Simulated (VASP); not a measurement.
Method: LDA (Ceperley-Alder, Perdew-Zunger), VASP's LDA PAW potentials (set 64) (plane waves; VASP).

VASP input:

### INCAR
```
SYSTEM = SnS2
PREC = Accurate
ENCUT = 300
EDIFF = 1E-6
NELM = 100
ALGO = Normal
LREAL = .FALSE.
LASPH = .TRUE.
ISMEAR = 0
SIGMA = 0.01
LMAXMIX = 4
LWAVE = .FALSE.
LCHARG = .FALSE.
ISIF = 2
```

### POSCAR
```
SnS2
1.0
  3.6758500000   0.0000000000   0.0000000000
 -1.8379250000   3.1833790000   0.0000000000
  0.0000000000   0.0000000000  12.3389500000
Sn S
2 4
Direct
  0.3333330000   0.6666670000   0.6250100000
  0.6666670000   0.3333330000   0.1250100000
  0.6666670000   0.3333330000   0.7434000000
  0.3333330000   0.6666670000   0.2434000000
  0.0000000000   0.0000000000   0.0065900000
  0.0000000000   0.0000000000   0.5065900000
```

File KPOINTS:
```
kpoints
0
gamma
5 5 2
```

POTCAR, in this order: Sn_d S (LDA.64 set). Program: vasp_std.

The run wrote:

File OSZICAR:
```
       N       E                     dE             d eps       ncg     rms          rms(c)
DAV:   1     0.413127661666E+03    0.41313E+03   -0.18263E+04   634   0.142E+03
DAV:   2     0.262053963309E+02   -0.38692E+03   -0.37928E+03   682   0.395E+02
DAV:   3    -0.285878184639E+02   -0.54793E+02   -0.53847E+02   768   0.150E+02
DAV:   4    -0.309923667253E+02   -0.24045E+01   -0.23937E+01   741   0.351E+01
DAV:   5    -0.310783377829E+02   -0.85971E-01   -0.85947E-01   929   0.602E+00    0.118E+01
DAV:   6    -0.301043922692E+02    0.97395E+00   -0.21035E+00   855   0.128E+01    0.827E+00
DAV:   7    -0.300218733805E+02    0.82519E-01   -0.73439E-01   842   0.455E+00    0.131E+00
DAV:   8    -0.300045014759E+02    0.17372E-01   -0.10806E-01   861   0.271E+00    0.866E-01
DAV:   9    -0.300041234139E+02    0.37806E-03   -0.59299E-03   784   0.413E-01    0.199E-01
DAV:  10    -0.300040525254E+02    0.70889E-04   -0.81679E-04   876   0.254E-01    0.155E-01
DAV:  11    -0.300040457633E+02    0.67621E-05   -0.17477E-04   746   0.694E-02    0.303E-02
DAV:  12    -0.300040447728E+02    0.99050E-06   -0.68645E-06   689   0.177E-02
   1 F= -.30004045E+02 E0= -.30004045E+02  d E =-.101404E-34
```

**OUTCAR**
```
------------------------ aborting loop because EDIFF is reached ----------------------------------------
  FORCE on cell =-STRESS in cart. coord.  units (eV):
  Direction    XX          YY          ZZ          XY          YZ          ZX
  --------------------------------------------------------------------------------------
  Total       -2.4139194     -2.4139186     -1.8890410      0.0000000      0.0000000      0.0000000
  in kB      -26.7860707    -26.7860626    -20.9617551      0.0000000      0.0000000      0.0000000
  external PRESSURE =     -24.8446294 kB  Pullay stress =       0.0000000 kB
  volume of cell :      144.39
      direct lattice vectors                 reciprocal lattice vectors
     3.675850000  0.000000000  0.000000000     0.272045921  0.157065810  0.000000000
    -1.837925000  3.183379000  0.000000000     0.000000000  0.314131619  0.000000000
     0.000000000  0.000000000 12.338950000     0.000000000  0.000000000  0.081044173
  FREE ENERGIE OF THE ION-ELECTRON SYSTEM (eV)
  ---------------------------------------------------
  free  energy   TOTEN  =       -30.0040447728 eV

  energy  without entropy=      -30.0040447728  energy(sigma->0) =      -30.00404477
```
(Selected blocks of OUTCAR.)

At this cut-off the stress carries a Pulay error, which pulls relaxed volumes low.

The structure comes from a computed database's SnS2 entry (P6_3mc); how it stands against other phases isn't given here. The cell was not relaxed at this level.
